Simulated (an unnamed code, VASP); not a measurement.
# CF (F-CC-F chair 4 layers, AA) in two plane-wave programs

One calculation is typed for both programs; each brings its own data sets. How far apart do they land? Of the first pair: The structure shown is the start of the unnamed-code relaxation below; VASP solves that cell, so the two are compared at the walk's first step.

Program: the unnamed code. Level of theory: plane waves, with VASP 6.6.1 beside it; PBE with D3(BJ). Results are calculated unless marked as measured.

### 1. The starting structure

The cell holds 16 atoms: 8 F and 8 C. Its edges and angles: a = 2.508 Å, b = 2.508 Å, c = 72.567 Å, α = 90.0°, β = 90.0°, γ = 120.0°. Vacuum lies along c.

### 2. The unnamed code: relaxation, PBE with D3(BJ)

The unnamed code runs on its PAW soft_1 files.

The two programs are compared at the cell with which this relaxation starts, whose forces are those of its first step.

Contents of input.yaml:

```yaml
crystal:
  lattice:
    - [2.508, 0.0, 0.0]
    - [-1.254, 2.1719917127, 0.0]
    - [0.0, 0.0, 72.5666666684]
  atoms:
    - { symbol: F, position: [0.6666666667, 0.3333333333, 0.3569131833] }
    - { symbol: C, position: [0.6666666667, 0.3333333333, 0.3752411576] }
    - { symbol: C, position: [0.3333333333, 0.6666666667, 0.382223243] }
    - { symbol: F, position: [0.3333333333, 0.6666666667, 0.4005512173] }
    - { symbol: F, position: [0.6666666667, 0.3333333333, 0.4377583831] }
    - { symbol: C, position: [0.6666666667, 0.3333333333, 0.4560863574] }
    - { symbol: C, position: [0.3333333333, 0.6666666667, 0.4630684428] }
    - { symbol: F, position: [0.3333333333, 0.6666666667, 0.4813964171] }
    - { symbol: F, position: [0.6666666667, 0.3333333333, 0.5186035829] }
    - { symbol: C, position: [0.6666666667, 0.3333333333, 0.5369315572] }
    - { symbol: C, position: [0.3333333333, 0.6666666667, 0.5439136426] }
    - { symbol: F, position: [0.3333333333, 0.6666666667, 0.5622416169] }
    - { symbol: F, position: [0.6666666667, 0.3333333333, 0.5994487827] }
    - { symbol: C, position: [0.6666666667, 0.3333333333, 0.617776757] }
    - { symbol: C, position: [0.3333333333, 0.6666666667, 0.6247588424] }
    - { symbol: F, position: [0.3333333333, 0.6666666667, 0.6430868167] }
  periodic: [true, true, false]
kpoints:
  mp_grid: { grid: [18, 18, 1] }
hamiltonian:
  xc: pbe
  dispersion: d3bj
  pseudopotentials: { kind: paw, paw: { folder: soft_1 } }
scf:
  occupations: { method: fermi_dirac, width: 0.05 }
  convergence: { dr2_threshold: 1.0e-09 }
relax:
  f_tol: 0.004
  max_steps: 90
  cell: {}
output:
  write_potential: true
  write_density: true
  volumetric_format: npy
```

On the command line:

```bash
> dft run input.yaml --threads 4 --pin off --max-ram 8192MiB --backend cpu --events-out ev --progress --plain --runs-dir out
```

Numbers of over 12 decimals in the logs are rounded to 6 here.

Log:

```text
Warning: relax.cell: scf.convergence.dr2_threshold = 1e-9 eV is looser than the 1.69028170214e-10 eV advised for a relaxation that steers and ends on the stress (1e-10 eV for each atom of the cell: 16, times the square of relax.cell.stress_2d_tol = 0.05 N/m over 30.8 Å (the atoms' height at the walk's start and 5 Å past either face), 1.625e-2 GPa, over a crystal's default 0.05). What an SCF threshold leaves in a stress goes as its square root, and in the free energy as the threshold itself, and one threshold admits the most on a small cell: [figures from the program's tests cut] Set scf.convergence.dr2_threshold to 1.69028170214e-10 eV or tighter. [rest of the remark cut]
Engine: dft, x86_64-unknown-linux-gnu
Pseudopotentials: kind: paw
Pseudopotential: F, paw, valence charge 7, recommended cutoff 420 eV (normal), soft_1/F.paw
Pseudopotential: C, paw, valence charge 4, recommended cutoff 420 eV (normal), soft_1/C.paw
Functional definition: PBE
  parameter kappa = 0.804
  parameter beta = 0.066725
  exchange = pbe_x(kappa = kappa, mu = beta*pi^2/3)
  correlation = pbe_c(beta = beta)
Crystal: 16 atoms, lattice volume = 395.296 Å³
Basis set: ecut = 420 eV, 7725 PW (Γ), exchange–correlation on 36×36×972 points (8 copies of the dense FFT grid, shifted against one another)
Bands: 60, of which v1, the nominal top of the filled ones, is band 44 counted from 1 (43 counted from 0)
Symmetry: 12 space group operations
Space group: P-3m1 (ITA 164), of the structure as read, at distance tolerance 7.3e-5 Å
k-points: 37 of 324
Non-local potential: F, projectors of the file, l = 0: 2, l = 1: 2, l = 2: 1
Non-local potential: C, projectors of the file, l = 0: 2, l = 1: 2, l = 2: 1
PAW form: soft (Blöchl's): semilocal exchange-correlation on the pseudo side does not see the compensation charge
PAW one-centre angular grid: F, 110 points (default); XC on 64 Gauss nodes
PAW one-centre angular grid: C, 110 points (default); XC on 64 Gauss nodes
Initial density: superposition of atomic densities (neutral atoms: chi_scale 0, normalization atom)
Initial wavefunctions: pseudopotential atomic-orbital guess
Functional: x = pbe(κ = 0.804, μ = 0.219515), c = pbe(β = 0.066725)
SCF iter   1: F=—  HF=-8469.299817 eV  |F-HF|=—  |Δ(HF+E_count)|=         —  Δρ=7.81e-2  dr2=1.09e1  ethr=3.10e-3  ⟨swp⟩=10.4  Hψ=14015  notcnv=0  defer=91
preconditioner: auto → Resta (q_TF=auto, 2.124 Å⁻¹)  ε∞=1.8  [insulator: Δε(μ)=3.712 eV  Ē_g=19.800 eV  σ=0.050 eV  W_gap=1.00  n_scr=48 (ndim 8)  ℏωp=17.5 eV  f_vac=0.678  D(μ)=0.00/eV (n_scr^D=0)  ε∞_Penn≈1.8  vacuum switching on, ρ_ref=2.8e-2 e/Å³]
SCF iter   2: F=—  HF=-8466.272857 eV  |F-HF|=—  |Δ(HF+E_count)|=    3.03e0  Δρ=3.42e-2  dr2=1.91e0  ethr=3.10e-3  ⟨swp⟩=3.1  Hψ=4516  notcnv=0  defer=428
SCF iter   3: F=—  HF=-8465.932020 eV  |F-HF|=—  |Δ(HF+E_count)|=   3.41e-1  Δρ=1.37e-2  dr2=5.20e-1  ethr=2.17e-3  ⟨swp⟩=4.0  Hψ=4676  notcnv=0  defer=428
SCF iter   4: F=—  HF=-8465.816481 eV  |F-HF|=—  |Δ(HF+E_count)|=   1.16e-1  Δρ=2.31e-3  dr2=8.75e-3  ethr=5.91e-4  ⟨swp⟩=3.2  Hψ=4993  notcnv=0  defer=428
SCF iter   5: F=—  HF=-8465.819571 eV  |F-HF|=—  |Δ(HF+E_count)|=   3.09e-3  Δρ=4.48e-4  dr2=5.21e-4  ethr=9.95e-6  ⟨swp⟩=3.2  Hψ=4761  notcnv=0  defer=428
SCF iter   6: F=—  HF=-8465.819625 eV  |F-HF|=—  |Δ(HF+E_count)|=   5.41e-5  Δρ=2.68e-4  dr2=3.06e-4  ethr=5.92e-7  ⟨swp⟩=3.2  Hψ=4064  notcnv=0  defer=428
SCF iter   7: F=—  HF=-8465.819600 eV  |F-HF|=—  |Δ(HF+E_count)|=   2.49e-5  Δρ=8.65e-5  dr2=2.39e-5  ethr=3.48e-7  ⟨swp⟩=2.9  Hψ=3099  notcnv=0  defer=428
SCF iter   8: F=—  HF=-8465.819608 eV  |F-HF|=—  |Δ(HF+E_count)|=   8.12e-6  Δρ=1.89e-5  dr2=1.32e-6  ethr=2.72e-8  ⟨swp⟩=3.1  Hψ=4256  notcnv=0  defer=428
SCF iter   9: F=—  HF=-8465.819788 eV  |F-HF|=—  |Δ(HF+E_count)|=   1.79e-4  Δρ=6.46e-6  dr2=7.19e-8  ethr=1.50e-9  ⟨swp⟩=3.2  Hψ=4382  notcnv=0  defer=428
SCF iter  10: F=—  HF=-8465.819788 eV  |F-HF|=—  |Δ(HF+E_count)|=   7.89e-8  Δρ=1.71e-6  dr2=7.27e-9  ethr=8.18e-11  ⟨swp⟩=3.0  Hψ=4329  notcnv=0  defer=428
SCF iter  11: F=—  HF=-8465.819788 eV  |F-HF|=—  |Δ(HF+E_count)|=   2.46e-9  Δρ=7.53e-7  dr2=2.28e-9  ethr=1.14e-12  ⟨swp⟩=11.7  Hψ=17392  notcnv=0
SCF iter  12: F=-8465.819788 eV  HF=-8465.819788 eV  |F-HF|=1.16e-9  |Δ(HF+E_count)|=  8.55e-11  Δρ=1.90e-7  dr2=1.15e-10  ethr=1.14e-12  ⟨swp⟩=10.0  Hψ=14498  notcnv=0
SCF 1 converged in 12 iterations: F = -8465.819788 eV  dr2 = 1.15e-10
[...]
WARN: The output density's exchange-correlation potential varies sharply where the density is thin. Do not read a vacuum level from v_tot or v_xc, or from such a field of the output density. On a cell that repeats whose density bears no net charge and no dipole along the vacuum's axis use v_es (v_loc + v_h of the components); under efield.dipole_correction with no amplitude use v_es + v_field, which holds any externa [...]
SCF converged after 7 iterations
an eigenvalue changed by more than its tolerance at an iteration that met the thresholds in force, so the SCF went on 2 times, its first undamped step at iteration 6: the last check found none over its tolerance
Free energy (F): -8466.606277 eV
Harris-Foulkes:  -8466.606277 eV  (|F-HF|=1.50e-9)
Internal energy: -8466.606277 eV  (E = F + TS)
E sigma→0 (E₀):  -8466.606277 eV
Fermi energy:    -6.138086 eV
--- Per-component energies (eV) ---
  E_band       = -1529.700628
  E_kinetic    = 2276.615564
  E_local      = -1243966.423859  (includes V_loc(G=0)·N_el)
  E_nonlocal   = 880.115155
  E_hartree    = 620583.574697
  E_xc         = -986.509698
  E_vxc        = -1246.835581  (∫ρ·V_xc dr)
  E_paw        = -2435.964634  (= ΣΔE_a)
  E_vpaw       = -640.312157  (= ΣTr[D̂ρ^β])
  E_aug_tail   = 0.005916  (compensation charges beyond the density's cutoff)
  E_ewald      = 615183.327600
  E_disp       = -1.347017  (pairwise vdW)
  E_smearing   = -0.000000  (= −TS)
  E_closure    = 0.000000  (closes the sum)
  Σ components = -8466.606277   (vs F -8466.606277, Δ=0.00e0)
--- Forces (eV/Å), atoms counted from 1 ---
  atom   1  F     -0.00000000     0.00000000    -0.00023477
  atom   2  C      0.00000000    -0.00000000    -0.00156053
  atom   3  C      0.00000000     0.00000000     0.00145171
  atom   4  F      0.00000000    -0.00000000     0.00042729
  atom   5  F      0.00000000     0.00000000    -0.00063190
  atom   6  C     -0.00000000    -0.00000000    -0.00075904
  atom   7  C      0.00000000     0.00000000     0.00099165
  atom   8  F      0.00000000    -0.00000000     0.00028353
  atom   9  F     -0.00000000     0.00000000    -0.00028353
  atom  10  C      0.00000000    -0.00000000    -0.00099165
  atom  11  C     -0.00000000     0.00000000     0.00075904
  atom  12  F      0.00000000    -0.00000000     0.00063190
  atom  13  F     -0.00000000     0.00000000    -0.00042729
  atom  14  C      0.00000000    -0.00000000    -0.00145171
  atom  15  C     -0.00000000     0.00000000     0.00156053
  atom  16  F      0.00000000    -0.00000000     0.00023477
  max |Σ_I F_I| component: 6.94e-17 eV/Å
--- 2D stress c σ (N/m, compression-positive) ---
        0.049018      -0.000000      -0.000000
       -0.000000       0.049018      -0.000000
       -0.000000      -0.000000       0.000000
  P = ½ c Tr σ = 0.0490 N/m
--- Band table (eV; the first three rows and the last of 37) ---
  k-point 0: bands = [... 40 lower, -7.7057, -7.7057, -7.7033, -7.7033, -4.6871, -4.5625, -4.3933, -4.2416, ... 12 higher]
  k-point 1: bands = [... 40 lower, -7.7919, -7.7874, -7.7828, -7.7801, -4.5093, -4.3844, -4.2140, -4.0603, ... 12 higher]
  k-point 2: bands = [... 40 lower, -7.9929, -7.9872, -7.9814, -7.9775, -4.0906, -3.9697, -3.8034, -3.6519, ... 12 higher]
  k-point 36: bands = [... 40 lower, -10.7674, -10.7299, -10.6870, -10.6538, 1.1748, 1.1748, 1.2034, 1.2034, ... 12 higher]
  ° read free of the cell's end (the report's vacuum.weakly_bound_levels)
--- Relaxed structure (12 steps of the walk, 12 accepted, 2 SCFs on fresh bases) ---
  F+E_penalty+E_count = -8466.60627680 eV   max|allowed force component| = 1.561e-3 eV/Å   (the final SCF, on the basis selected at the relaxed cell)
  cell:  # Å, volume = 424.0131 Å³
    - [2.597501, 0.0, 0]
    - [-1.298750, 2.249502, 0]
    - [0, 0, 72.5666666684]
  atoms:
    - { symbol: F, position: [0.666667, 0.333333, 0.355000] }
    - { symbol: C, position: [0.666667, 0.333333, 0.373911] }
    - { symbol: C, position: [0.333333, 0.666667, 0.380689] }
    - { symbol: F, position: [0.333333, 0.666667, 0.399596] }
    - { symbol: F, position: [0.666667, 0.333333, 0.436828] }
    - { symbol: C, position: [0.666667, 0.333333, 0.455734] }
    - { symbol: C, position: [0.333333, 0.666667, 0.462511] }
    - { symbol: F, position: [0.333333, 0.666667, 0.481417] }
    - { symbol: F, position: [0.666667, 0.333333, 0.518583] }
    - { symbol: C, position: [0.666667, 0.333333, 0.537489] }
    - { symbol: C, position: [0.333333, 0.666667, 0.544266] }
    - { symbol: F, position: [0.333333, 0.666667, 0.563172] }
    - { symbol: F, position: [0.666667, 0.333333, 0.600404] }
    - { symbol: C, position: [0.666667, 0.333333, 0.619311] }
    - { symbol: C, position: [0.333333, 0.666667, 0.626089] }
    - { symbol: F, position: [0.333333, 0.666667, 0.645000] }
```

Elapsed: 3.7 min, on 4 threads of Intel Xeon Platinum 8375C at 2.90GHz (Ice Lake), shared host; peak memory 1.5 GiB.

In the SCF lines HF is the Harris–Foulkes energy and dr2 the Hartree energy of the density residual, in eV; the loop may stop once dr2 is under the threshold and the program's other checks hold. Hψ counts applications of the Hamiltonian.

(Part 1 of 2 ends here.)

[Lines on the potential files, build, host, timing and source positions are cut from VASP's logs without a mark.]

[Logs are printed without paths, hosts, clocks, repeated set-up lines and the standing remarks that a program may print on its own settings, such as how far it seeks lower states.]

[Hosts, paths, dates, database ids (printed as entryN), source tags and the programs' standing remarks are cut or masked in the printed files.]

[VASP runs that did not converge can be left out without a line of their own.]
